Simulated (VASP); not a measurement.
A cell of WSi2 (MoSi2 type) near equilibrium:

```
WSi2
1.0
   -1.61452     1.61452     3.93445
    1.61452    -1.61452     3.93445
    1.61452     1.61452    -3.93445
Si W
2 1
Direct
  0.66559   0.66559   0.00000
  0.33441   0.33441   0.00000
  0.00000   0.00000   0.00000
```

Method: PBE GGA, VASP's PBE PAW potentials (set 64) (plane waves; VASP).

```csv
run,ΔE (meV/atom),σxx,σyy,σzz,"largest shear component, with its sign (GPa)",largest force (eV/Å)
as it is,0.0,0.01,0.01,0.06,0.00,0.001
after one change,9.5,0.34,0.64,0.35,0.00,0.758
```
Stress is in GPa, positive when the cell is compressed.

Task: What was changed between the two runs?
(A) atom 2 (Si) moved by -0.025 Å along z
(B) uniaxial strain of -3.0 % along z
(C) isotropic strain of +1.0 %
(D) atom 3 (W) moved by -0.075 Å along x

Result: D, atom 3 (W) moved by -0.075 Å along x

The compound is WSi2 in the MoSi2 type structure.
